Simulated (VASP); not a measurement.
# Sc2NOF (Sc2NOF MXene monolayer) in VASP: settings compared, part 2 of 2

VASP 6.6.1. The steps go on from the part before.

### 3 Single point, r2SCAN

Contents of POSCAR:

```
Sc2NOF
1.0
    3.2181733159      0.0000000000      0.0000000000
   -1.6090866580      2.7870198454      0.0000000000
    0.0000000000      0.0000000000     22.5429739055
F Sc N O
1 2 1 1
Direct
    0.3333333333      0.6666666667      0.3992374758
    0.6666666667      0.3333333333      0.4517519478
    0.3333333333      0.6666666667      0.5682863183
    0.0000000000      0.0000000000      0.4979405351
    0.6666666667      0.3333333333      0.6007625242
```

Contents of INCAR.step1:

```
SYSTEM = Sc2NOF
PREC = Accurate
ENCUT = 520
ISMEAR = -1
SIGMA = 0.05
LREAL = .FALSE.
LASPH = .TRUE.
NELM = 80
LDIPOL = .TRUE.
IDIPOL = 3
DIPOL = 0.5 0.5 0.504
EFIELD = 0.1
NBANDS = 28
GGA = PE
ALGO = Normal
EDIFF = 1E-4
LWAVE = .TRUE.
LCHARG = .FALSE.
```

Contents of INCAR.step2:

```
SYSTEM = Sc2NOF
PREC = Accurate
ENCUT = 520
EDIFF = 1E-6
ISMEAR = -1
SIGMA = 0.05
LREAL = .FALSE.
LASPH = .TRUE.
NELM = 80
ALGO = Normal
ISIF = 2
LWAVE = .FALSE.
LCHARG = .FALSE.
LDIPOL = .TRUE.
IDIPOL = 3
DIPOL = 0.5 0.5 0.504
METAGGA = R2SCAN
LMIXTAU = .TRUE.
EFIELD = 0.1
NBANDS = 28
ISTART = 1
```

Contents of KPOINTS:

```
Automatic mesh
0
G
  6 6 1
  0 0 0
```

Potentials or basis: VASP PAW PBE potentials, release 64 (F, Sc_sv, N, O).

Run with:

```sh
$ cat potpaw_PBE.64/F/POTCAR potpaw_PBE.64/Sc_sv/POTCAR potpaw_PBE.64/N/POTCAR potpaw_PBE.64/O/POTCAR > POTCAR
$ cp INCAR.step1 INCAR
$ mpirun -np 1 vasp_std > vasp.out
$ cp INCAR.step2 INCAR
$ mpirun -np 1 vasp_std > vasp.out
```

OUTCAR:

```text
SYSTEM = Sc2NOF
   PREC = Accurate
   ENCUT = 520
   EDIFF = 1E-6
   ISMEAR = -1
   LREAL = .FALSE.
   LASPH = .TRUE.
   NELM = 80
   ISIF = 2
   METAGGA = R2SCAN
   ISTART = 1

 ion  position               nearest neighbor table
   1  0.333  0.667  0.399-   2 2.20   2 2.20   2 2.20
   2  0.667  0.333  0.452-   4 2.13   4 2.13   4 2.13   1 2.20   1 2.20   1 2.20   3 3.22   3 3.22
                             3 3.22
   3  0.333  0.667  0.568-   5 2.00   5 2.00   5 2.00   4 2.44   4 2.44   4 2.44   2 3.22   2 3.22
                             2 3.22
   4  0.000  0.000  0.498-   2 2.13   2 2.13   2 2.13   3 2.44   3 2.44   3 2.44
   5  0.667  0.333  0.601-   3 2.00   3 2.00   3 2.00

  LATTYP: Found a hexagonal cell.
 ALAT       =     3.2181733159
 C/A-ratio  =     7.0048974038

  Lattice vectors:

 A1 = (   3.2181733159,   0.0000000000,   0.0000000000)
 A2 = (  -1.6090866580,   2.7870198454,   0.0000000000)
 A3 = (   0.0000000000,   0.0000000000,  22.5429739055)

Analysis of symmetry for initial positions (statically):
=====================================================================
 Subroutine PRICEL returns:
 Original cell was already a primitive cell.

 Routine SETGRP: Setting up the symmetry group for a
 hexagonal supercell.

 Subroutine GETGRP returns: Found  6 space group operations
 (whereof  6 operations were pure point group operations)
 out of a pool of 24 trial point group operations.

The static configuration has the point symmetry C_3v.

Analysis of symmetry for dynamics (positions and initial velocities):
=====================================================================
 An external electric field (EFIELD) may reduce the allowed symmetry operations
 Subroutine PRICEL returns:
 Original cell was already a primitive cell.

 Routine SETGRP: Setting up the symmetry group for a
 hexagonal supercell.

 Subroutine GETGRP returns: Found  6 space group operations
 (whereof  6 operations were pure point group operations)
 out of a pool of 24 trial point group operations.

The dynamic configuration has the point symmetry C_3v.

 Subroutine INISYM returns: Found  6 space group operations
[... 113 lines left out ...]
   IVDW    =     0    specifies the selected vdW correction
   LEPSILON=     F    determine dielectric tensor
   LRPA    =     F    only Hartree local field effects (RPA)
 non-spin polarized calculation
  energy-cutoff  :      520.00
  volume of cell :      202.19
 maximum number of plane-waves:      5484
 NGX is ok and might be reduce to    24
   NGX = 11   NGY = 11   NGZ = 83

 number of electron      40.0000005 magnetization

 dipolmoment           0.000000      0.000000      0.079305 electrons x Angstroem

 Free energy of the ion-electron system (eV)
  ---------------------------------------------------
  ext. energy  EPLUGINS =         0.00000000
  ---------------------------------------------------
  free energy    TOTEN  =       -56.64916044 eV

  energy without entropy =      -56.64916044  energy(sigma->0) =      -56.64916044

 E-fermi :  -3.2281     XC(G=0):  -3.7208

 val. band max:       -4.5320846572   @ k =   0.0000   0.0000   0.0000
 cond. band min:      -0.4211361289   @ k =   0.5000   0.0000   0.0000
 fundamental gap:      4.1109485283
 Fermi energy:        -3.2281326025

 k-point     1 :       0.0000    0.0000    0.0000
  band No.  band energies     occupation
      1     -53.9284      2.00000
      2     -53.1090      2.00000
      3     -31.9304      2.00000
      4     -31.3965      2.00000
      5     -31.3965      2.00000
      6     -30.9042      2.00000
[... 206 lines left out ...]
     27       2.9491      0.00000
     28       3.1980      0.00000

------------------------ aborting loop because EDIFF is reached ----------------------------------------

 vacuum level on the upper side and lower side of the slab       (xc-potential included)        -0.345         0.292

  FORCE on cell =-STRESS in cart. coord.  units (eV):
  Direction    XX          YY          ZZ          XY          YZ          ZX
  --------------------------------------------------------------------------------------
  -------------------------------------------------------------------------------------
  Total        0.7857633      0.7857633      0.1773413     -0.0000000      0.0000000     -0.0000000
  in kB        6.2264662      6.2264662      1.4052703     -0.0000000      0.0000000     -0.0000000
  external PRESSURE =       4.6194009 kB  Pullay stress =       0.0000000 kB

 VOLUME and BASIS-vectors are now :
 -----------------------------------------------------------------------------
  energy-cutoff  :      520.00
  volume of cell :      202.19
      direct lattice vectors                 reciprocal lattice vectors
     3.218173316  0.000000000  0.000000000     0.310735284  0.179403100  0.000000000
    -1.609086658  2.787019845  0.000000000     0.000000000  0.358806200  0.000000000
     0.000000000  0.000000000 22.542973905     0.000000000  0.000000000  0.044359720

 POSITION                                       TOTAL-FORCE (eV/Angst)
 -----------------------------------------------------------------------------------
     -0.00000      1.85801      9.00000         0.000000      0.000000      0.132000
      1.60909      0.92901     10.18383        -0.000000     -0.000000     -0.329247
     -0.00000      1.85801     12.81086         0.000000      0.000000      0.023011
      0.00000      0.00000     11.22506        -0.000000      0.000000      0.082410
      1.60909      0.92901     13.54297        -0.000000     -0.000000      0.091826
 -----------------------------------------------------------------------------------
    total drift:                                0.000000     -0.000000     -0.002301

  FREE ENERGIE OF THE ION-ELECTRON SYSTEM (eV)
  ---------------------------------------------------
  free  energy   TOTEN  =       -56.6491604376 eV

  energy  without entropy=      -56.6491604376  energy(sigma->0) =      -56.64916044

 vacuum level on the upper side and lower side of the slab         2.604         3.201
```

OSZICAR.step1:

```text
N       E                     dE             d eps       ncg     rms          rms(c)
DAV:   1     0.702752498463E+03    0.70275E+03   -0.18427E+04   432   0.124E+03
DAV:   2     0.853622417442E+02   -0.61739E+03   -0.60219E+03   464   0.450E+02
DAV:   3    -0.450341259727E+02   -0.13040E+03   -0.12199E+03   668   0.196E+02
[... 12 lines left out ...]
DAV:  16    -0.419667462454E+02   -0.37754E-03   -0.67265E-05   388   0.736E-02    0.179E-02
DAV:  17    -0.419668563961E+02   -0.11015E-03   -0.16889E-05   344   0.426E-02    0.772E-03
DAV:  18    -0.419671095620E+02   -0.25317E-03   -0.21311E-05   320   0.355E-02    0.515E-03
DAV:  19    -0.419672272452E+02   -0.11768E-03   -0.12396E-05   352   0.297E-02    0.527E-03
DAV:  20    -0.419672623436E+02   -0.35098E-04   -0.68367E-06   288   0.226E-02
   1 F= -.41967262E+02 E0= -.41967262E+02  d E =-.534008E-11
```

It took 3.6 min on 1 thread of AMD EPYC 9R45 (Zen 5), shared host; peak memory 0.33 GiB.

Results:

* Free energy: -56.6492 eV
* Largest force: 0.329 eV/Å
* Band gap on the k mesh: 4.11 eV, indirect (least direct gap 4.40 eV)

Forces in eV/Å, atoms in the order of the input:
```
F    0.000  0.000  0.132
Sc   0.000  0.000 -0.329
Sc   0.000  0.000  0.023
N    0.000  0.000  0.082
O    0.000  0.000  0.092
```

Caveat: the PAW data sets were made with another functional, which shifts forces and pressure a little.
